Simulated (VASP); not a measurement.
# From VASP inputs to the unnamed code: LaSb (strained zincblende)

INCAR

```
PREC = Accurate
LELF = .TRUE.
ENCUT = 520
LCHARG = .TRUE.
NELM = 120
NBANDS = 15
LREAL = .FALSE.
SIGMA = 0.01
METAGGA = R2SCAN
EDIFF = 1E-7
IBRION = -1
NSW = 0
ISMEAR = 0
ISIF = 2
LASPH = .TRUE.
ALGO = Normal
LWAVE = .FALSE.
```

KPOINTS

```
KPOINTS created by Atomic Simulation Environment
0
Gamma
6 6 6
0 0 0
```

KPOINTS_OPT

```
special points
6
Reciprocal
0.0000000000 0.0000000000 0.0000000000 1
-0.5000000000 -0.5000000000 0.0000000000 1
-0.3750000000 -0.3750000000 0.2500000000 1
-0.3750000000 0.0000000000 0.3750000000 1
0.0000000000 0.0000000000 0.5000000000 1
-0.5000000000 -0.2500000000 0.2500000000 1
```

POSCAR

```
La Sb
 1.0000000000000000
     0.0000000000000000    3.7398988514000000    3.4180170750999999
     3.7398988514000000    0.0000000000000000    3.4180170750999999
     3.7398988514000000    3.7398988514000000    0.0000000000000000
 La  Sb
   1   1
Cartesian
  0.0000000000000000  0.0000000000000000  0.0000000000000000
  1.8699494256999998  1.8699494256999998  1.7090085375499997
```

VASP ran with the recommended PBE PAW datasets (16 valence electrons in the cell).

Question: Write an unnamed-code input for this cell and level of theory.

Answer: 

```yaml
crystal:
  lattice:
    - [0.0, 3.7398988514, 3.4180170751]
    - [3.7398988514, 0.0, 3.4180170751]
    - [3.7398988514, 3.7398988514, 0.0]
  atoms:
    - { symbol: La, position: [0.0, 0.0, 0.0] }
    - { symbol: Sb, position: [0.25, 0.25, 0.25] }
kpoints:
  mp_grid: { grid: [6, 6, 6] }
  band_path:
    path:
      - [0.0, 0.0, 0.0]
      - [-0.5, -0.5, 0.0]
      - [-0.375, -0.375, 0.25]
      - [-0.375, 0.0, 0.375]
      - [0.0, 0.0, 0.5]
      - [-0.5, -0.25, 0.25]
    npoints: 1
hamiltonian:
  xc: r2scan
scf:
  occupations: { method: fixed }
  n_extra_bands: 4
output:
  forces: true
  stress: true
  eigenvalues: true
```

Other inputs would serve too.

```csv
,VASP,unnamed code
gap between bands v and c,1.43 eV,1.44 eV
least direct gap,1.43 eV,1.44 eV
pressure,0.0 GPa,0.1 GPa
```

Datasets and cutoffs are each program's own. VASP's cell holds 16 valence electrons and the unnamed code's 26. The unnamed code's stress includes a Pulay correction; VASP's doesn't.

Time and hardware: the r2SCAN single point behind this (2 atoms in its input) took 2.7 min of wall time on one MPI rank of Intel Xeon 6975P-C. Command: `mpirun -np 1 vasp_std`. The host was shared with other jobs.
